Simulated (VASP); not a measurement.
Level of theory: MS2 meta-GGA, VASP's PBE PAW potentials (set 64) (plane waves; VASP).

Input for VASP

POSCAR:
```
Sn
1
    0.0000000000     3.2637293852     3.2637293852
    3.2637293852    -0.0000000000     3.2637293852
    3.2637293852     3.2637293852     0.0000000000
Sn
2
Direct
  0.0000000000   0.0000000000   0.0000000000
  0.2500000000   0.2500000000   0.2500000000
```

**INCAR**
```
ALGO = Normal
EDIFF = 1E-6
EDIFFG = -0.01
ENCUT = 520
IBRION = 2
ISIF = 3
ISMEAR = 1
LASPH = .TRUE.
LCHARG = .FALSE.
LMAXMIX = 4
LMIXTAU = .TRUE.
LREAL = .FALSE.
LWAVE = .FALSE.
METAGGA = MS2
NELM = 100
NSW = 60
PREC = Accurate
SIGMA = 0.1
SYSTEM = Sn
```

### KPOINTS
```
Automatic mesh
0
Gamma
9 9 9
```

POTCAR, in this order: Sn_d (PBE.64 set). Program: vasp_std.

The resulting files:

OUTCAR:
```
 ion  position               nearest neighbor table
   1  0.000  0.000  0.000-   2 2.83   2 2.83   2 2.83   2 2.83
   2  0.250  0.250  0.250-   1 2.83   1 2.83   1 2.83   1 2.83
  LATTYP: Found a face centered cubic cell.
 ALAT       =     6.5274587704
 Subroutine PRICEL returns:
 Original cell was already a primitive cell.
 Subroutine GETGRP returns: Found 48 space group operations
The static configuration has the point symmetry T_d .
 The point group associated with its full space group is O_h .
The dynamic configuration has the point symmetry T_d .
 Subroutine INISYM returns: Found 48 space group operations
 Subroutine IBZKPT returns following result:
 Found     35 irreducible k-points:

 Following reciprocal coordinates:
            Coordinates               Weight
  0.000000  0.000000  0.000000      1.000000
  0.111111  0.000000  0.000000      8.000000
  0.222222  0.000000  0.000000      8.000000
  0.333333  0.000000  0.000000      8.000000
  0.444444  0.000000  0.000000      8.000000
  0.111111  0.111111  0.000000      6.000000
  0.222222  0.111111  0.000000     24.000000
  0.333333  0.111111  0.000000     24.000000
  0.444444  0.111111  0.000000     24.000000
 -0.444444  0.111111  0.000000     24.000000
 -0.333333  0.111111  0.000000     24.000000
 -0.222222  0.111111  0.000000     24.000000
 -0.111111  0.111111  0.000000     12.000000
  0.222222  0.222222  0.000000      6.000000
  0.333333  0.222222  0.000000     24.000000
  0.444444  0.222222  0.000000     24.000000
 -0.444444  0.222222  0.000000     24.000000
 -0.333333  0.222222  0.000000     24.000000
 -0.222222  0.222222  0.000000     12.000000
  0.333333  0.333333  0.000000      6.000000
  0.444444  0.333333  0.000000     24.000000
 -0.444444  0.333333  0.000000     24.000000
 -0.333333  0.333333  0.000000     12.000000
  0.444444  0.444444  0.000000      6.000000
 -0.444444  0.444444  0.000000     12.000000
  0.333333  0.222222  0.111111     24.000000
  0.444444  0.222222  0.111111     48.000000
 -0.444444  0.222222  0.111111     48.000000
  0.444444  0.333333  0.111111     24.000000
 -0.444444  0.333333  0.111111     48.000000
 -0.333333  0.333333  0.111111     48.000000
 -0.222222  0.333333  0.111111     24.000000
 -0.444444  0.444444  0.111111     24.000000
 -0.333333  0.444444  0.111111     24.000000
 -0.333333  0.444444  0.222222     24.000000
   k-points           NKPTS =     35   k-points in BZ     NKDIM =     35   number of bands    NBANDS=     18
   number of dos      NEDOS =    301   number of ions     NIONS =      2
   total plane-waves  NPLWV =  46656
   dimension x,y,z NGX =    36 NGY =   36 NGZ =   36
   dimension x,y,z NGXF=    72 NGYF=   72 NGZF=   72
   ions per type =               2
   PREC   = accura    normal or accurate (medium, high low for compatibility)
   ISTART =      0    job   : 0-new  1-cont  2-samecut
   ICHARG =      2    charge: 1-file 2-atom 10-const
   ISPIN  =      1    spin polarized calculation?
   LNONCOLLINEAR =      F non collinear calculations
   LSORBIT =      F    spin-orbit coupling
   INIWAV =      1    electr: 0-lowe 1-rand  2-diag
   ENCUT  =  520.0 eV  38.22 Ry    6.18 a.u.   8.58  8.58  8.58*2*pi/ulx,y,z
   NELM   =    100;   NELMIN=  2; NELMDL= -5     # of ELM steps
   EDIFF  = 0.1E-05   stopping-criterion for ELM
   LREAL  =      F    real-space projection
   NLSPLINE    = F    spline interpolate recip. space projectors
   LMAXMIX     =    4 max onsite mixed and CHGCAR
   VOSKOWN=      0    Vosko Wilk Nusair interpolation
   EDIFFG = -.1E-01   stopping-criterion for IOM
   NSW    =     60    number of steps for IOM
   NBLOCK =      1;   KBLOCK =     60    inner block; outer block
...
```

### OSZICAR
```
       N       E                     dE             d eps       ncg     rms          rms(c)
DAV:   1     0.195860582986E+03    0.19586E+03   -0.13597E+04  1262   0.200E+03
DAV:   2     0.532783103149E+01   -0.19053E+03   -0.18813E+03  1262   0.414E+02
DAV:   3    -0.120036227405E+02   -0.17331E+02   -0.17215E+02  1462   0.136E+02
DAV:   4    -0.125511922334E+02   -0.54757E+00   -0.54672E+00  1478   0.268E+01
DAV:   5    -0.125715275871E+02   -0.20335E-01   -0.20333E-01  1718   0.475E+00    0.795E+00
DAV:   6    -0.420667610530E+00    0.12151E+02   -0.11405E+01  1278   0.549E+01    0.385E+00
DAV:   7    -0.118948551965E+01   -0.76882E+00   -0.39669E+00  1304   0.322E+01    0.234E+00
DAV:   8    -0.653495828495E+00    0.53599E+00   -0.57285E-01  1260   0.805E+00    0.116E+00
DAV:   9    -0.745468742168E+00   -0.91973E-01   -0.18217E-01  1260   0.378E+00    0.306E-01
DAV:  10    -0.635044528455E+00    0.11042E+00   -0.13020E-01  1260   0.350E+00    0.121E-01
DAV:  11    -0.631696371027E+00    0.33482E-02   -0.91968E-02  1268   0.344E+00    0.215E-01
DAV:  12    -0.636480109361E+00   -0.47837E-02   -0.24452E-02  1284   0.172E+00    0.516E-02
DAV:  13    -0.636695193894E+00   -0.21508E-03   -0.28917E-03  1390   0.612E-01    0.428E-02
DAV:  14    -0.636593703770E+00    0.10149E-03   -0.22597E-04  1296   0.138E-01    0.967E-03
DAV:  15    -0.636552487513E+00    0.41216E-04   -0.24037E-05  1318   0.599E-02    0.731E-03
DAV:  16    -0.636561147829E+00   -0.86603E-05   -0.14718E-05  1240   0.386E-02    0.459E-03
DAV:  17    -0.636515332168E+00    0.45816E-04   -0.47373E-05  1356   0.752E-02    0.883E-03
DAV:  18    -0.636518426739E+00   -0.30946E-05   -0.79241E-07   988   0.861E-03    0.726E-03
DAV:  19    -0.636519159870E+00   -0.73313E-06   -0.56811E-08   634   0.297E-03
   1 F= -.63651916E+00 E0= -.63650683E+00  d E =-.636519E+00
       N       E                     dE             d eps       ncg     rms          rms(c)
DAV:   1    -0.640455896843E+00   -0.39375E-02   -0.83247E-02  1376   0.509E+00    0.326E-01
DAV:   2    -0.637005571948E+00    0.34503E-02   -0.66504E-03  1556   0.150E+00    0.136E-01
DAV:   3    -0.636207978276E+00    0.79759E-03   -0.12846E-03  1612   0.505E-01    0.302E-02
DAV:   4    -0.636332559193E+00   -0.12458E-03   -0.21258E-03  1262   0.607E-01    0.296E-02
DAV:   5    -0.636329104644E+00    0.34545E-05   -0.24624E-04  1260   0.218E-01    0.138E-02
DAV:   6    -0.636356856158E+00   -0.27752E-04   -0.14081E-05  1340   0.475E-02    0.113E-02
DAV:   7    -0.636365395073E+00   -0.85389E-05   -0.16373E-06   952   0.185E-02    0.967E-03
DAV:   8    -0.636437507228E+00   -0.72112E-04   -0.40898E-05  1260   0.923E-02    0.994E-04
DAV:   9    -0.636433349572E+00    0.41577E-05   -0.11792E-06  1012   0.134E-02    0.132E-03
DAV:  10    -0.636432330065E+00    0.10195E-05   -0.10426E-07   630   0.480E-03    0.127E-03
DAV:  11    -0.636428371840E+00    0.39582E-05   -0.20530E-07   630   0.828E-03    0.884E-04
DAV:  12    -0.636419474564E+00    0.88973E-05   -0.17248E-07   630   0.601E-03    0.278E-04
DAV:  13    -0.636419951407E+00   -0.47684E-06   -0.35684E-08   630   0.316E-03
   2 F= -.63641995E+00 E0= -.63639899E+00  d E =0.992085E-04
       N       E                     dE             d eps       ncg     rms          rms(c)
DAV:   1    -0.636820212737E+00   -0.40074E-03   -0.82548E-03  1376   0.161E+00    0.102E-01
DAV:   2    -0.636595058889E+00    0.22515E-03   -0.65227E-04  1558   0.470E-01    0.427E-02
DAV:   3    -0.636554995504E+00    0.40063E-04   -0.12754E-04  1614   0.158E-01    0.945E-03
DAV:   4    -0.636517948434E+00    0.37047E-04   -0.19987E-04  1264   0.188E-01    0.905E-03
DAV:   5    -0.636507292430E+00    0.10656E-04   -0.21786E-05  1262   0.665E-02    0.422E-03
DAV:   6    -0.636498641533E+00    0.86509E-05   -0.93132E-07   686   0.138E-02    0.331E-03
DAV:   7    -0.636493331951E+00    0.53096E-05   -0.38858E-07   630   0.943E-03    0.281E-03
DAV:   8    -0.636476256021E+00    0.17076E-04   -0.49267E-06   992   0.301E-02    0.294E-04
DAV:   9    -0.636476288158E+00   -0.32137E-07   -0.63195E-07   660   0.106E-02
   3 F= -.63647629E+00 E0= -.63645789E+00  d E =0.428717E-04
```

**OUTCAR**
```
------------------------ aborting loop because EDIFF is reached ----------------------------------------
  FORCE on cell =-STRESS in cart. coord.  units (eV):
  Direction    XX          YY          ZZ          XY          YZ          ZX
  --------------------------------------------------------------------------------------
  Total        0.0033743      0.0033743      0.0033743     -0.0000000     -0.0000000     -0.0000000
  in kB        0.0779380      0.0779380      0.0779380     -0.0000000     -0.0000000     -0.0000000
  external PRESSURE =       0.0779380 kB  Pullay stress =       0.0000000 kB
  volume of cell :       69.37
      direct lattice vectors                 reciprocal lattice vectors
     0.000000000  3.261173088  3.261173088    -0.153319062  0.153319062  0.153319062
     3.261173088  0.000000000  3.261173088     0.153319062 -0.153319062  0.153319062
     3.261173088  3.261173088  0.000000000     0.153319062  0.153319062 -0.153319062
 POSITION                                       TOTAL-FORCE (eV/Angst)
 -----------------------------------------------------------------------------------
      0.00000      0.00000      0.00000         0.000000      0.000000     -0.000000
      1.63059      1.63059      1.63059        -0.000000     -0.000000      0.000000
 -----------------------------------------------------------------------------------
    total drift:                                0.000000      0.000000      0.000000
  FREE ENERGIE OF THE ION-ELECTRON SYSTEM (eV)
  ---------------------------------------------------
  free  energy   TOTEN  =        -0.6364762882 eV

  energy  without entropy=       -0.6364210942  energy(sigma->0) =       -0.63645789

 reached required accuracy - stopping structural energy minimisation
```
(Selected blocks of OUTCAR.)

File CONTCAR:
```
Sn
   1.00000000000000
     0.0000000000000000    3.2611730880278067    3.2611730880278067
     3.2611730880278067    0.0000000000000000    3.2611730880278067
     3.2611730880278067    3.2611730880278067    0.0000000000000000
  Sn
     2
Direct
     0.0000000000000000    0.0000000000000000    0.0000000000000000
     0.2500000000000000    0.2500000000000000    0.2500000000000000
```

The compound is Sn in the diamond structure, grey tin, stable below 13 °C. This run relaxes it. Symmetry was kept, so distortions that lower it aren't found. The start is the result of an earlier pass.
